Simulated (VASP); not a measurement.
Output of a VASP run:

OSZICAR:
```
       N       E                     dE             d eps       ncg     rms          rms(c)
DAV:   1     0.469681361818E+03    0.46968E+03   -0.28538E+04  1400   0.155E+03
DAV:   2    -0.157920651338E+02   -0.48547E+03   -0.47426E+03  1457   0.409E+02
DAV:   3    -0.463477366464E+02   -0.30556E+02   -0.30047E+02  1577   0.834E+01
DAV:   4    -0.470455782916E+02   -0.69784E+00   -0.69600E+00  1501   0.119E+01
DAV:   5    -0.470570103773E+02   -0.11432E-01   -0.11427E-01  1556   0.144E+00    0.291E+01
DAV:   6    -0.457422533058E+02    0.13148E+01   -0.12558E+01  1474   0.202E+01    0.801E+00
DAV:   7    -0.454862892783E+02    0.25596E+00   -0.79355E+00  1427   0.138E+01    0.752E+00
DAV:   8    -0.451511023856E+02    0.33519E+00   -0.15049E+00  1544   0.664E+00    0.178E+00
DAV:   9    -0.451549472211E+02   -0.38448E-02   -0.11436E-01  1549   0.160E+00    0.874E-01
DAV:  10    -0.451498774035E+02    0.50698E-02   -0.27726E-02  1571   0.100E+00    0.103E-01
DAV:  11    -0.451499478536E+02   -0.70450E-04   -0.93484E-04  1474   0.168E-01    0.382E-02
DAV:  12    -0.451499462775E+02    0.15761E-05   -0.40494E-05  1517   0.319E-02    0.207E-02
DAV:  13    -0.451499449412E+02    0.13363E-05   -0.31445E-05  1557   0.316E-02    0.138E-02
DAV:  14    -0.451499442082E+02    0.73302E-06   -0.50720E-06  1294   0.140E-02
   1 F= -.41773269E+02 E0= -.41773269E+02  d E =-.417733E+02
```

### OUTCAR
```
------------------------ aborting loop because EDIFF is reached ----------------------------------------
  FORCE on cell =-STRESS in cart. coord.  units (eV):
  Direction    XX          YY          ZZ          XY          YZ          ZX
  --------------------------------------------------------------------------------------
  Total        3.3497756      3.3497770      3.4766762      0.0000000      0.0000000      0.0000000
  in kB       49.6016847     49.6017052     51.4807610      0.0000000      0.0000000      0.0000000
  external PRESSURE =       0.2280503 kB  Pullay stress =      50.0000000 kB
  volume of cell :      108.20
      direct lattice vectors                 reciprocal lattice vectors
     1.603088624 -2.776631520  0.000000000     0.311897915 -0.180074308  0.000000000
     1.603088624  2.776631520  0.000000000     0.311897915  0.180074308  0.000000000
     0.000000000  0.000000000 12.154136078     0.000000000  0.000000000  0.082276518
  FREE ENERGIE OF THE ION-ELECTRON SYSTEM (eV)
  ---------------------------------------------------
  free  energy   TOTEN  =       -45.1499442082 eV

  energy  without entropy=      -45.1499442082  energy(sigma->0) =      -45.14994421
  enthalpy is  TOTEN    =       -41.7732689663 eV   P V=        3.3766752418

 reached required accuracy - stopping structural energy minimisation
```
(Selected blocks of OUTCAR.)

File POSCAR:
```
MoSe2
1
    1.6030886237    -2.7766315197    -0.0000000000
    1.6030886237     2.7766315197     0.0000000000
    0.0000000000    -0.0000000000    12.1541360782
Mo Se
2 4
Direct
  0.3333330000   0.6666670000   0.2500000000
  0.6666670000   0.3333330000   0.7500000000
  0.3333330000   0.6666670000   0.8870477762
  0.6666670000   0.3333330000   0.3870477762
  0.6666670000   0.3333330000   0.1129522238
  0.3333330000   0.6666670000   0.6129522238
```

Question: Write an INCAR and KPOINTS that could have produced this output.

Answer: One answer among several that fit: the input of the run itself, LDA (Ceperley-Alder, Perdew-Zunger), plane waves, VASP's LDA PAW potentials (set 64).

File KPOINTS:
```
Automatic mesh
0
Gamma
8 8 2
0 0 0
```

### INCAR
```
! general
SYSTEM =MoSe2
PREC   =Accurate
ENCUT  =500
LREAL  =.FALSE.
LASPH  =.TRUE.

! electronic loop
EDIFF  =1E-6
NELM   =100
ALGO   =Normal
LMAXMIX=4

! smearing
ISMEAR =0
SIGMA  =0.05

! ions
IBRION =2
NSW    =40
ISIF   =3
EDIFFG =-0.02
PSTRESS=50

! output
LWAVE  =.FALSE.
LCHARG =.FALSE.
```

POTCAR, in this order: Mo_sv Se (LDA.64 set). Program: vasp_std.

The compound is MoSe2 in the 2H layered structure. It was relaxed first under an external pressure of 5 GPa.
